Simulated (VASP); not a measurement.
All values below come from PBEsol GGA, VASP's PBE PAW potentials (set 64) (plane waves; VASP 6.6.1). For the first row: Run with 400 eV cut-off, 8×8×8 Γ-centred mesh, tetrahedra with Blöchl corrections, potentials Ge_d Y_sv.

```csv
system,energy (eV/atom)
"Y$_{3}$Ge (relaxed from the D03 structure, space group Fm-3m)",-6.4945
Ge (diamond),-4.9367
Y (hcp),-6.8193
```

The references are the elements' solids at the same level; no temperature or zero-point terms are added.

Task: What is the formation energy per atom of Y3Ge?

Result: The references average (1×(-4.9367) + 3×(-6.8193))/4 = -6.3487 eV, so the formation energy is -6.4945 − (-6.3487) = -0.146 eV/atom.
